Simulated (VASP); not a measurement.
All values below come from PBE GGA, VASP's PBE PAW potentials (set 64) (plane waves; VASP 6.6.1).

VASP input:

### POSCAR
```
Zn36O35P
9.8646430
  0.4999999186  -0.8660254006   0.0000000000
  0.4999999186   0.8660254006   0.0000000000
  0.0000000000   0.0000000000   1.0730013680
Zn O P
36 35 1
Cart
  0.1671989105  -0.0968648467   0.2662148240
  0.1655599074   0.0968415301   0.0034171548
  0.1626507175  -0.0930450063   0.8093131623
  0.1654378120   0.0967546726   0.5373104465
  0.3342195195   0.1922837222   0.2661256456
  0.3339849793   0.3851847319   0.0026658317
  0.3287034650   0.1940917721   0.8091373414
  0.3343847335   0.3851084192   0.5385191574
  0.4999610715   0.4810390876   0.2686254288
  0.5000848118   0.6727194044   0.0028516741
  0.4999377675   0.4811791950   0.8074710236
  0.5001274408   0.6722420841   0.5385942171
  0.3328582716  -0.3840004313   0.2661973478
  0.3313439148  -0.1935830394   1.0647964850
  0.3338788300  -0.3898815533   0.8093157617
  0.3106851745  -0.2055436499   0.5518112821
  0.5000942417  -0.0963776705   0.2367834298
  0.5000128204   0.0984332905   1.0646723758
  0.5000219542  -0.0965676135   0.8030273670
  0.4999693563   0.1220019448   0.5516554556
  0.6656915880   0.1922498837   0.2661165698
  0.6660615895   0.3852253489   0.0027329771
  0.6709971516   0.1941729355   0.8091745283
  0.6655001941   0.3852578458   0.5386038049
  0.4998369443  -0.6734874649   0.2693006937
  0.5000041619  -0.4822032284   0.0035110054
  0.4997597373  -0.6734117853   0.8063857879
  0.4998849336  -0.4823220665   0.5372435841
  0.6672366156  -0.3840936708   0.2661595303
  0.6688269342  -0.1936837968   1.0646710686
  0.6660109970  -0.3900704998   0.8092274226
  0.6894711787  -0.2058410668   0.5518726651
  0.8328498623  -0.0970239687   0.2661907222
  0.8343255340   0.0967631188   0.0033416527
  0.8373857624  -0.0931874499   0.8092798732
  0.8343245684   0.0966785643   0.5372710964
  0.1639821181  -0.0967537170   0.4717399359
  0.1667751822   0.0961702017   0.2066164525
  0.1646489855  -0.0948317724   1.0101020228
  0.1662613464   0.0964296890   0.7395206738
  0.3323850319   0.1947366697   0.4717665432
  0.3337516391   0.3849715714   0.2056118670
  0.3310677962   0.1933622860   1.0099051413
  0.3335281383   0.3848716725   0.7401426279
  0.5000043500   0.4809816644   0.4729680156
  0.5000845963   0.6731632742   0.2058208071
  0.4999517049   0.4810533293   1.0097683034
  0.5000243322   0.6733439875   0.7400782769
  0.3313768490  -0.3870523817   0.4717872349
  0.3300289576  -0.1942411918   0.1948039424
  0.3335397423  -0.3871927031   1.0100667914
  0.3291539106  -0.1947616500   0.7486753145
  0.4999334194   0.0997983055   0.1946895504
  0.5000609912  -0.0963140780   1.0066065037
  0.4999104152   0.1006669914   0.7485075797
  0.6675264200   0.1948122461   0.4717774666
  0.6663449398   0.3850151853   0.2057239782
  0.6687876841   0.1933702277   1.0099231216
  0.6663725873   0.3848935487   0.7401005922
  0.4998363771  -0.6735948357   0.4725608194
  0.4999474238  -0.4806839954   0.2067093768
  0.4999668970  -0.6735118103   1.0090956798
  0.4998960218  -0.4812598322   0.7394522966
  0.6685084803  -0.3871964188   0.4717477166
  0.6700716992  -0.1943595580   0.1946611567
  0.6665453395  -0.3873464406   1.0099742019
  0.6708880168  -0.1948883504   0.7487458973
  0.8361205677  -0.0967671149   0.4717890209
  0.8329815601   0.0960621709   0.2065891852
  0.8354533093  -0.0949598188   1.0100106618
  0.8333800578   0.0963158306   0.7394517550
  0.5001743016  -0.0964713943   0.4675893175
```

### INCAR
```
# general
SYSTEM    =Zn36O35P
PREC      =Normal
ENCUT     =400
LREAL     =Auto   # projection in real space or not
LASPH     =.True.   # aspherical one-centre terms
ISYM      =0
NELECT    =645.0

# electronic loop
EDIFF     =1E-6
NELM      =100   # most electronic steps
NELMIN    =4
ALGO      =Fast   # Davidson, then RMM-DIIS
LMAXMIX   =4

# smearing
ISMEAR    =0
SIGMA     =0.05   # width (eV)

# functional
GGA       =PE

# spin
ISPIN     =2
MAGMOM    =72*0.0139
NUPDOWN   =1

# output
LWAVE     =.True.
LCHARG    =.False.
LORBIT    =11

# other
LHYPERFINE=.True.
```

**KPOINTS**
```
Automatic mesh
0
Gamma
1 1 1
0 0 0
```

POTCAR, in this order: Zn O P (PBE.64 set). Program: vasp_gam. Read from the step before: WAVECAR.

Question: What will the output report for the largest plane-wave count and the FFT grid (NGX, NGY, NGZ)?

Answer: 
```
Item                                           Value
--------------------------------------  ------------
largest plane-wave count                        8073
FFT grid (NGX, NGY, NGZ)                48 × 48 × 54
```

The cell is a supercell with a defect, built from ZnO (wurtzite): P_O, charge +2.
